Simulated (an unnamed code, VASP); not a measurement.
**SnO: VASP beside the unnamed code**

Wanted: the spread between two codes on one cell, functional and k mesh. The cell is generated by rule, not measured, and may not be a known phase. The cell is taken from a series of runs on this material, whose earlier steps may have relaxed or scaled it; both programs get it as it stands.

Calculated with the unnamed code; plane waves, with VASP 6.6.1 beside it; single point at PBEsol.

The structure was built from a prototype and need not be the compound's stable phase.

## (1) Starting point

It takes space group P2/m (No. 10, monoclinic). Conventional cell: a = 4.357 Å, b = 3.081 Å, c = 4.357 Å, α = 90.00°, β = 90.00°, γ = 90.00°. Nearest to Sn lie 4 O at 2.50 to 2.58 Å. Nearest to O lie 4 Sn at 2.50 to 2.58 Å. Farther neighbours and most contacts between anions are not listed.

Structure file:

```xyz
4
Lattice="-3.0806 0.0000 0.0000 0.0000 -3.0806 -3.0806 0.0000 -3.0806 3.0806" Properties=species:S:1:pos:R:3 pbc="T T T"
Sn    0.0000   -3.0758    3.0651
Sn    0.0000   -3.0853    0.0154
O    -1.5403   -1.7506    1.6047
O    -1.5403   -4.4105    1.4758
```

## (2) VASP: single point, PBEsol

A single point gives forces, pressure and levels at one fixed geometry, so differences don't come from the geometry; what else differs is listed under the comparison.

Lines of VASP's logs that name or quote its potential files are left out.

File INCAR:

```
SYSTEM = SnO
PREC = Accurate
ENCUT = 600
EDIFF = 1E-06
NELM = 120
ISMEAR = 1
SIGMA = 0.15
LREAL = .FALSE.
ALGO = Normal
GGA = PS
NBANDS = 26
LORBIT = 11
LWAVE = .FALSE.
LCHARG = .FALSE.
ISIF = 2
LASPH = .TRUE.
GGA_COMPAT = .FALSE.
KPAR = 2
```

File POSCAR:

```
SnO
1.0
   -3.0805550157      0.0000000000      0.0000000000
    0.0000000000     -3.0805550157     -3.0805550157
    0.0000000000     -3.0805550157      3.0805550157
Sn O
2 2
Direct
    0.0000000000      0.0017364011      0.9967288402
    0.0000000000      0.4982635989      0.5032711598
    0.5000000000      0.0236767313      0.5446039647
    0.5000000000      0.4763232687      0.9553960353
```

File KPOINTS:

```
Automatic mesh
0
Gamma
12 8 8
0 0 0
```

PAW data sets: Sn_d and O (PBE family, release 64).

Launch:

```console
mpirun -np 2 vasp_std
```

Numbers of over 12 decimals in the logs are rounded to 6 here.

The log of the run:

```text
[banner, memory and clock lines left out]
running    2 mpi-ranks, on    1 nodes
 distrk:  each k-point on    1 cores,    2 groups
 distr:  one band on    1 cores,    1 groups

 POSCAR found type information on POSCAR SnO
 POSCAR found :  2 types and       4 ions
|                                                                             |
|               ----> ADVICE to this user running VASP <----                  |
|                                                                             |
|     You enforced a specific xc type in the INCAR file but a different       |
|     [... a line on the potential file left out ...]
|     I HOPE YOU KNOW WHAT YOU ARE DOING!                                     |
|                                                                             |

 LDA part: xc-table for (Slater+PW92), standard interpolation
 POSCAR, INCAR and KPOINTS ok, starting setup
 FFT: planning ... GRIDC
 FFT: planning ... GRID_SOFT
 FFT: planning ... GRID
 WAVECAR not read
 entering main loop
       N       E                     dE             d eps       ncg     rms          rms(c)
DAV:   1     0.426865829883E+03    0.42687E+03   -0.22138E+04 12906   0.270E+03
DAV:   2     0.380433788717E+02   -0.38882E+03   -0.37832E+03 12872   0.592E+02
DAV:   3    -0.217707415308E+02   -0.59814E+02   -0.58374E+02 14532   0.193E+02
DAV:   4    -0.245421055632E+02   -0.27714E+01   -0.27569E+01 14068   0.435E+01
DAV:   5    -0.246131125979E+02   -0.71007E-01   -0.70969E-01 15224   0.733E+00    0.102E+01
DAV:   6    -0.217974462088E+02    0.28157E+01   -0.19777E+01 19844   0.527E+01    0.619E+00
DAV:   7    -0.214649194167E+02    0.33253E+00   -0.28987E+00 14192   0.102E+01    0.206E+00
DAV:   8    -0.214211154013E+02    0.43804E-01   -0.33285E-01 12884   0.358E+00    0.500E-01
DAV:   9    -0.214130709925E+02    0.80444E-02   -0.27470E-02 21562   0.126E+00    0.144E-01
DAV:  10    -0.214133555518E+02   -0.28456E-03   -0.43189E-03 14696   0.700E-01    0.736E-02
DAV:  11    -0.214132747598E+02    0.80792E-04   -0.68007E-04 17766   0.198E-01    0.250E-02
DAV:  12    -0.214132745289E+02    0.23092E-06   -0.69008E-05 12734   0.564E-02    0.121E-02
DAV:  13    -0.214132740070E+02    0.52189E-06   -0.68195E-06 12872   0.193E-02
   1 F= -.21413274E+02 E0= -.21413657E+02  d E =0.114781E-02
```

OUTCAR, selected parts (step 2):

```text
ion  position               nearest neighbor table
   1  0.000  0.002  0.997-   3 2.50   3 2.50   4 2.58   4 2.58   4 2.76   4 2.76   3 2.84   3 2.84
                             2 3.05   2 3.07   2 3.09   2 3.11
   2  0.000  0.498  0.503-   4 2.50   4 2.50   3 2.58   3 2.58   3 2.76   3 2.76   4 2.84   4 2.84
                             1 3.05   1 3.07   1 3.09   1 3.11
   3  0.500  0.024  0.545-   1 2.50   1 2.50   2 2.58   2 2.58   2 2.76   2 2.76   1 2.84   1 2.84

  LATTYP: Found a simple tetragonal cell.
 ALAT       =     4.3565626828
 C/A-ratio  =     0.7071067812

 Subroutine GETGRP returns: Found  4 space group operations
 (whereof  2 operations were pure point group operations)

The static configuration has the point symmetry C_1h.
 The point group associated with its full space group is C_2h.

 Found    238 irreducible k-points:

   k-points           NKPTS =    238   k-points in BZ     NKDIM =    238   number of bands    NBANDS=     26

   dimension x,y,z NGX =    28 NGY =   36 NGZ =   36
   dimension x,y,z NGXF=    56 NGYF=   72 NGZF=   72

   ENCUT  =  600.0 eV  44.10 Ry    6.64 a.u.   6.15  8.70  8.70*2*pi/ulx,y,z

   NELECT =      40.0000    total number of electrons

 k-points in reciprocal lattice and weights: Automatic mesh
   0.00000000  0.00000000  0.00000000       0.001
   0.08333333  0.00000000  0.00000000       0.003
   0.16666667  0.00000000  0.00000000       0.003
   0.25000000  0.00000000  0.00000000       0.003
   0.33333333  0.00000000  0.00000000       0.003
   0.41666667  0.00000000  0.00000000       0.003
   0.50000000  0.00000000  0.00000000       0.001
   0.00000000  0.12500000  0.00000000       0.003
   0.00000000  0.00000000  0.12500000       0.003
[...]
0.41666667  0.50000000  0.50000000       0.003
   0.50000000  0.50000000  0.50000000       0.001

 average (electrostatic) potential at core
       1 -98.1888       2 -98.1888       3 -66.3242       4 -66.3242

 E-fermi :   8.4584

 k-point     1 :       0.0000    0.0000    0.0000
  band No.  band energies     occupation
    ...
     16       3.3273      2.00000
     17       5.6988      2.00000
     18       6.1306      2.00000
     19       6.3138      2.00000
     20       6.7304      2.00000
     21      11.7508      0.00000
     22      11.9271      0.00000
     23      16.5735      0.00000
     24      16.6331      0.00000
     25      16.9033      0.00000
    ...

 k-point     2 :       0.0833    0.0000    0.0000
  band No.  band energies     occupation
    ...
     16       3.4261      2.00000
     17       5.7284      2.00000
     18       6.1776      2.00000
     19       6.3672      2.00000
     20       6.5881      2.00000
     21      11.6375      0.00000
     22      11.7499      0.00000
     23      15.2084      0.00000
     24      16.5463      0.00000
     25      16.8492      0.00000
    ...

 k-point     3 :       0.1667    0.0000    0.0000
  band No.  band energies     occupation
    ...
     16       3.7227      2.00000
     17       5.8342      2.00000
     18       6.2220      2.00000
     19       6.3103      2.00000
     20       6.5190      2.00000
     21      11.1871     -0.00000
     22      11.3307     -0.00000
     23      13.5841      0.00000
     24      15.5609      0.00000
     25      16.4602      0.00000
    ...

  Total       -0.7530251      1.6564579     -0.2399879      0.0000000     -0.0439623      0.0000000
  in kB      -20.6349372     45.3914519     -6.5763214      0.0000000     -1.2046852      0.0000000
  external PRESSURE =       6.0600644 kB  Pullay stress =       0.0000000 kB

  energy-cutoff  :      600.00
  volume of cell :       58.47
      direct lattice vectors                 reciprocal lattice vectors
    -3.080555016  0.000000000  0.000000000    -0.324616829  0.000000000  0.000000000
     0.000000000 -3.080555016 -3.080555016     0.000000000 -0.162308414 -0.162308414
     0.000000000 -3.080555016  3.080555016     0.000000000 -0.162308414  0.162308414

 POSITION                                       TOTAL-FORCE (eV/Angst)
 -----------------------------------------------------------------------------------
      0.00000     -3.07583      3.06513         0.000000      0.099381     -0.441413
      0.00000     -3.08528      0.01543         0.000000     -0.099381      0.441413
     -1.54028     -1.75062      1.60475         0.000000     -0.257253      0.199095
     -1.54028     -4.41049      1.47581         0.000000      0.257253     -0.199095
 -----------------------------------------------------------------------------------
    total drift:                                0.000000      0.000000     -0.000000

  FREE ENERGIE OF THE ION-ELECTRON SYSTEM (eV)
  ---------------------------------------------------
  free  energy   TOTEN  =       -21.4132740070 eV

  energy  without entropy=      -21.4144218157  energy(sigma->0) =      -21.41365661

 total charge
# of ion       s       p       d       tot
------------------------------------------
    1        1.385   0.649  10.034  12.068
    2        1.385   0.649  10.034  12.068
    3        1.587   3.267   0.000   4.854
    4        1.587   3.267   0.000   4.854
--------------------------------------------------
tot          5.943   7.834  20.068  33.844

[... 3 further parts left out ...]
```

The PAW data sets were made with PBE, which is usual practice but a small mismatch for other functionals.

## (3) the unnamed code: single point, PBEsol

The unnamed code runs on its default PAW (the set named soft_2) files.

The same cell, functional, mesh and smearing now go to the unnamed code, which takes its cutoff from its data sets.

File input.yaml:

```yaml
crystal:
  lattice:
    - [-3.0805550157, 0.0, 0.0]
    - [0.0, -3.0805550157, -3.0805550157]
    - [0.0, -3.0805550157, 3.0805550157]
  atoms:
    - { symbol: Sn, position: [0.0, 0.0017364011, -0.0032711598] }
    - { symbol: Sn, position: [0.0, 0.4982635989, 0.5032711598] }
    - { symbol: O, position: [0.5, 0.0236767313, 0.5446039647] }
    - { symbol: O, position: [0.5, 0.4763232687, -0.0446039647] }
kpoints:
  mp_grid: { grid: [12, 8, 8] }
hamiltonian:
  xc: pbesol
scf:
  occupations: { method: methfessel_paxton, width: 0.15 }
output:
  forces: true
  stress: true
  eigenvalues: true
```

Launch:

```console
dft run input.yaml --threads 4 --pin off --max-ram 7168MiB --backend cpu --events-out ev --progress --plain --runs-dir out
```

The log of the run:

```text
Engine: dft, aarch64-unknown-linux-gnu
Pseudopotentials: kind: paw
Pseudopotential: Sn, paw, valence charge 14, recommended cutoff 420 eV (normal), Sn.paw
Pseudopotential: O, paw, valence charge 6, recommended cutoff 420 eV (normal), O.paw
Functional definition: PBEsol
  exchange = pbesol_x
  correlation = pbesol_c
Crystal: 4 atoms, lattice volume = 58.468 Å³
Basis set: ecut = 420 eV, 1139 PW (Γ), exchange–correlation on 48×60×60 points (8 copies of the dense FFT grid, shifted against one another)
Bands: 24, of which v1, the nominal top of the filled ones, is band 20 counted from 1 (19 counted from 0)
Symmetry: 4 space group operations
Space group: P2/m (ITA 10), of the structure as read, at distance tolerance 3.9e-5 Å
k-points: 238 of 768
Non-local potential: Sn, projectors of the file, l = 0: 2, l = 1: 2, l = 2: 2, l = 3: 2
Non-local potential: O, projectors of the file, l = 0: 2, l = 1: 2, l = 2: 1
PAW form: soft (Blöchl's): semilocal exchange-correlation on the pseudo side does not see the compensation charge
PAW frozen core: Sn, regenerated for the run's functional, and the local potential with it (the file was generated under x = pbe(κ = 0.804, μ = 0.219515), c = pbe(β = 0.066725))
PAW frozen core: O, regenerated for the run's functional, and the local potential with it (the file was generated under x = pbe(κ = 0.804, μ = 0.219515), c = pbe(β = 0.066725))
PAW one-centre angular grid: Sn, 590 points (default); XC on 64 Gauss nodes
PAW one-centre angular grid: O, 110 points (default); XC on 64 Gauss nodes
Initial density: superposition of atomic densities (neutral atoms: chi_scale 0, normalization atom), corrected by the library's trained network
Initial wavefunctions: pseudopotential atomic-orbital guess
Functional: x = pbesol(κ = 0.804, μ = 0.123457), c = pbesol(β = 0.046)
SCF iter   1: F=—  HF=-13018.602154 eV  |F-HF|=—  |Δ(HF+E_count)|=         —  Δρ=1.33e-2  dr2=8.87e-2  ethr=1.77e-3  ⟨swp⟩=5.7  Hψ=25555  notcnv=0
preconditioner: auto → Resta (q_TF=auto, 2.561 Å⁻¹)  ε∞=4.2  [insulator: Δε(μ)=0.116 eV  Ē_g=17.149 eV  σ=0.150 eV  W_gap=0.60  n_scr=18 (ndim 8)  ℏωp=30.7 eV  f_vac=0.000  D(μ)=0.12/eV (n_scr^D=0)  ε∞_Penn≈4.2]
SCF iter   2: F=—  HF=-13018.583102 eV  |F-HF|=—  |Δ(HF+E_count)|=   1.91e-2  S|Δr|=    0.00e0  Δρ=4.89e-3  dr2=1.36e-2  ethr=2.22e-4  ⟨swp⟩=1.1  Hψ=7663  notcnv=0
SCF iter   3: F=—  HF=-13018.580361 eV  |F-HF|=—  |Δ(HF+E_count)|=   2.74e-3  S|Δr|=    0.00e0  Δρ=6.48e-4  dr2=1.86e-4  ethr=3.40e-5  ⟨swp⟩=2.3  Hψ=7751  notcnv=0
SCF iter   4: F=—  HF=-13018.580360 eV  |F-HF|=—  |Δ(HF+E_count)|=   1.31e-6  S|Δr|=    0.00e0  Δρ=1.20e-4  dr2=4.55e-6  ethr=4.65e-7  ⟨swp⟩=2.9  Hψ=10732  notcnv=0
SCF iter   5: F=—  HF=-13018.580396 eV  |F-HF|=—  |Δ(HF+E_count)|=   3.59e-5  S|Δr|=    0.00e0  Δρ=2.79e-5  dr2=2.59e-7  ethr=1.14e-8  ⟨swp⟩=2.0  Hψ=10364  notcnv=0
SCF iter   6: F=-13018.580396 eV  HF=-13018.580396 eV  |F-HF|=3.19e-8  |Δ(HF+E_count)|=   1.03e-9  S|Δr|=    0.00e0  Δρ=7.56e-6  dr2=3.64e-8  ethr=2.50e-10  ⟨swp⟩=6.1  Hψ=25391  notcnv=0
SCF 1 converged in 6 iterations: F = -13018.580396 eV  dr2 = 3.64e-8
  greatest PAW one-centre occupation: 0.993 electrons in one spin orbital (limit 2), on the Sn atom at site 1 (counted from 0), in its partial waves of l = 2
SCF converged after 6 iterations
Stability not checked: this state was not tested for a lower state beside it, because cold or Methfessel-Paxton smearing, or corrected tetrahedra, fill the levels in a way that the test cannot read (fill_not_monotonic; see scf.lower_state_search)
Free energy (F): -13018.580396 eV
Harris-Foulkes:  -13018.580396 eV  (|F-HF|=3.19e-8)
Internal energy: -13018.581519 eV  (E = F + TS)
E sigma→0 (E₀):  -13018.580677 eV
Entropy (-TS):   0.001124 eV (0.281 meV/atom)
Fermi energy:    11.842978 eV
Step filling:    the computed levels leave a gap of 0.0258 eV = 0.2 smearing widths at the electron count; against every level under it full and every level over it empty, smearing changes F+E_penalty+E_count by +0.067 meV and its σ→0 estimate by -0.214 meV
--- Per-component energies (eV) ---
  E_band       = -81.629999
  E_kinetic    = 718.122438
  E_local      = -1816.120015  (includes V_loc(G=0)·N_el)
  E_nonlocal   = 34.587579
  E_hartree    = 1065.991198
  E_xc         = -907.060876
  E_vxc        = -383.721232  (∫ρ·V_xc dr)
  E_paw        = -8425.686802  (= ΣΔE_a)
  E_vpaw       = -766.477359  (= ΣTr[D̂ρ^β])
  E_aug_tail   = 0.004642  (compensation charges beyond the density's cutoff)
  E_ewald      = -3689.059939
  E_core_change = 0.640255  (= ΣΔE_core)
  E_smearing   = 0.001124  (= −TS)
  E_closure    = 0.000000  (closes the sum)
  Σ components = -13018.580396   (vs F -13018.580396, Δ=0.00e0)
--- Forces (eV/Å), atoms counted from 1 ---
  atom   1  Sn     0.00000000     0.10654327    -0.46614424
  atom   2  Sn     0.00000000    -0.10654327     0.46614424
  atom   3  O      0.00000000    -0.27157040     0.20556157
  atom   4  O      0.00000000     0.27157040    -0.20556157
  max |Σ_I F_I| component: 0.00e0 eV/Å
--- Stress (GPa, compression-positive) ---
       -2.071680       0.000000       0.000000
        0.000000       4.592329      -0.124914
        0.000000      -0.124915      -0.674255
  P = ⅓ Tr σ = 0.6155 GPa (6.155 kbar)
--- Band table (eV; the first three rows and the last of 238) ---
  k-point 0: bands = [... 16 lower, 9.0858, 9.5169, 9.6966, 10.1171, 15.1384, 15.3140, 19.9559, 20.0125]
  k-point 1: bands = [... 16 lower, 9.1344, 9.4036, 9.9485, 10.1098, 14.9606, 15.2847, 18.8935, 19.2505]
  k-point 2: bands = [... 16 lower, 9.2631, 9.3496, 10.0815, 10.6356, 14.4182, 15.4055, 17.9158, 17.9722]
  k-point 237: bands = [... 16 lower, 7.2410, 7.6399, 10.1059, 10.3633, 15.0879, 15.3212, 15.5627, 15.7399]
```

It took 3.4 s on 4 threads of Arm Neoverse V2, shared host.

The run ends at a pressure of 0.62 GPa, with forces up to 0.48 eV/Å.

## (4) Comparison

Known differences besides the PAW data sets themselves: the cutoff is 420 eV in the unnamed code and 600 eV in VASP; the unnamed code makes its cores anew for this functional, VASP keeps those of its PBE data sets. Total energies have different zeros and are not compared.

Both answers:

```csv
quantity,unnamed code,VASP,difference
pressure (GPa),0.62,0.61,+0.01
```

Forces (eV/Å; atoms numbered as in POSCAR):

```csv
atom,"unnamed code x, y, z","VASP x, y, z"
Sn1,"0.000, 0.107, -0.466","0.000, 0.099, -0.441"
Sn2,"0.000, -0.107, 0.466","0.000, -0.099, 0.441"
O3,"0.000, -0.272, 0.206","0.000, -0.257, 0.199"
O4,"0.000, 0.272, -0.206","0.000, 0.257, -0.199"
```

The forces differ by 12 meV/Å r.m.s., which is 5.4 % of the r.m.s. force of 0.23 eV/Å (both taken over all components).

## (5) VASP: single point, PBEsol

A single point gives forces, pressure and levels at one fixed geometry, so differences don't come from the geometry; what else differs is listed under the comparison.

INCAR is that of step 2.

File POSCAR:

```
SnO
1.0
   -3.0805550157      0.0000000000      0.0000000000
    0.0000000000     -3.0805550157     -3.0805550157
    0.0000000000     -3.0805550157      3.0805550157
Sn O
2 2
Direct
    0.0000000000      0.0025256743      0.9952419494
    0.0000000000      0.4974743257      0.5047580506
    0.5000000000      0.0344388819      0.5648784941
    0.5000000000      0.4655611181      0.9351215059
```

KPOINTS is that of step 2.

Launch:

```console
mpirun -np 2 vasp_std
```

The log of the run:

```text
[banner, memory and clock lines left out]
running    2 mpi-ranks, on    1 nodes
[...]
[... a notice as in an earlier step ...]

 LDA part: xc-table for (Slater+PW92), standard interpolation
 POSCAR, INCAR and KPOINTS ok, starting setup
[...]
entering main loop
       N       E                     dE             d eps       ncg     rms          rms(c)
DAV:   1     0.429159501665E+03    0.42916E+03   -0.22126E+04 12826   0.270E+03
DAV:   2     0.387125689317E+02   -0.39045E+03   -0.37985E+03 12856   0.591E+02
DAV:   3    -0.218183333899E+02   -0.60531E+02   -0.59069E+02 14534   0.195E+02
DAV:   4    -0.246027898649E+02   -0.27845E+01   -0.27666E+01 14056   0.438E+01
[...]
DAV:  11    -0.214382886666E+02    0.15629E-03   -0.10555E-03 17804   0.264E-01    0.264E-02
DAV:  12    -0.214382894797E+02   -0.81307E-06   -0.11203E-04 12972   0.732E-02    0.127E-02
DAV:  13    -0.214382884900E+02    0.98966E-06   -0.86211E-06 13306   0.237E-02
   1 F= -.21438288E+02 E0= -.21438782E+02  d E =0.148103E-02
```

Parts of OUTCAR (step 5):

```text
  Total       -1.3168912      3.5210269     -0.1929692      0.0000000     -0.0187944      0.0000000
  in kB      -36.0864011     96.4857164     -5.2878822      0.0000000     -0.5150164      0.0000000
  external PRESSURE =      18.3704777 kB  Pullay stress =       0.0000000 kB

 POSITION                                       TOTAL-FORCE (eV/Angst)
 -----------------------------------------------------------------------------------
      0.00000     -3.07368      3.05812         0.000000      0.079602     -0.513848
      0.00000     -3.08743      0.02244         0.000000     -0.079602      0.513848
     -1.54028     -1.84623      1.63405         0.000000      0.293426      0.280125
     -1.54028     -4.31488      1.44651         0.000000     -0.293426     -0.280125
 -----------------------------------------------------------------------------------
    total drift:                                0.000000     -0.000000      0.000000

  FREE ENERGIE OF THE ION-ELECTRON SYSTEM (eV)
  ---------------------------------------------------
  free  energy   TOTEN  =       -21.4382884900 eV

  energy  without entropy=      -21.4397695241  energy(sigma->0) =      -21.43878217

[... 2 parts as in an earlier step ...]

[... 1 further part left out ...]
[key lines of the parts left out:]
E-fermi :   8.4197
```

The run ends at a pressure of 1.84 GPa, with forces up to 0.52 eV/Å.

(Part 1 of 2 ends here.)

[Lines on the potential files, build, host, timing and source positions are cut from VASP's logs without a mark.]

[Logs are printed without paths, hosts, clocks, repeated set-up lines and the standing remarks that a program may print on its own settings, such as how far it seeks lower states.]

[Hosts, paths, dates, database ids (printed as entryN), source tags and the programs' standing remarks are cut or masked in the printed files.]
